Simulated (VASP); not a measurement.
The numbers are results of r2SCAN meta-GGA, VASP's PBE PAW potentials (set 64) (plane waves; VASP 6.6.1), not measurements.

Input for VASP

File KPOINTS:
```
kpoints
0
Gamma
7 7 7
0 0 0
```

### INCAR
```
# general
SYSTEM =FeGe2
PREC   =Accurate
ENCUT  =400
LREAL  =F
LASPH  =T

# electronic loop
EDIFF  =1E-6
NELM   =100
ALGO   =Normal
LMAXMIX=4
LMIXTAU=T

# smearing
ISMEAR =1
SIGMA  =0.1

# functional
METAGGA=R2SCAN

# spin
ISPIN  =2

# ions
IBRION =2
NSW    =60
ISIF   =3
EDIFFG =-0.02

# output
LWAVE  =F
LCHARG =F
LORBIT =10
```

POSCAR:
```
FeGe2
1.0
 -2.9556896556   2.9556896556   2.4531566282
  2.9556896556  -2.9556896556   2.4531566282
  2.9556896556   2.9556896556  -2.4531566282
Fe Ge
2 4
direct
  0.7500000000   0.7500000000   0.0000000000
  0.2500000000   0.2500000000   0.0000000000
  0.1547184113   0.6547184113   0.8094368229
  0.8452815887   0.3452815887   0.1905631771
  0.6547184113   0.8452815887   0.5000000000
  0.3452815887   0.1547184113   0.5000000000
```

POTCAR, in this order: Fe Ge_d (PBE.64 set). Program: vasp_std. The INCAR's line for the spin-polarised start is left out here.

The run starts ferromagnetic, with the moments of both Fe atoms parallel. Real FeGe2 is antiferromagnetic at low temperature, an order that this run doesn't cover.

Q: What does the run give for the energy per atom (σ→0), cell moment, band gap (on the k-mesh)?

A: 
| Property | Result |
|---|---|
| energy per atom (σ→0) | -13928 meV/atom |
| cell moment | 3.32 μB |
| band gap (on the k-mesh) | none (metal, semimetal or under 0.01 eV) |

OSZICAR:
```
...
DAV:  14    -0.835664575696E+02   -0.54401E-04   -0.18809E-03  9288   0.291E-01    0.716E-02
DAV:  15    -0.835666069635E+02   -0.14939E-03   -0.39684E-04  8817   0.120E-01    0.266E-02
DAV:  16    -0.835666416837E+02   -0.34720E-04   -0.56633E-05  6557   0.540E-02    0.122E-02
DAV:  17    -0.835666515941E+02   -0.99104E-05   -0.51833E-06  6849   0.151E-02    0.481E-03
DAV:  18    -0.835666536218E+02   -0.20277E-05   -0.15717E-06  4889   0.951E-03    0.228E-03
DAV:  19    -0.835666553155E+02   -0.16937E-05   -0.46692E-07  4083   0.490E-03    0.120E-03
DAV:  20    -0.835666558048E+02   -0.48924E-06   -0.81196E-08  4005   0.245E-03
   1 F= -.83566656E+02 E0= -.83567068E+02  d E =-.835667E+02  mag=     3.3207
```

The structure comes from a computed database's FeGe2 entry (I4/mcm); how it stands against other phases isn't given here. It was relaxed first. The start is the result of an earlier pass.
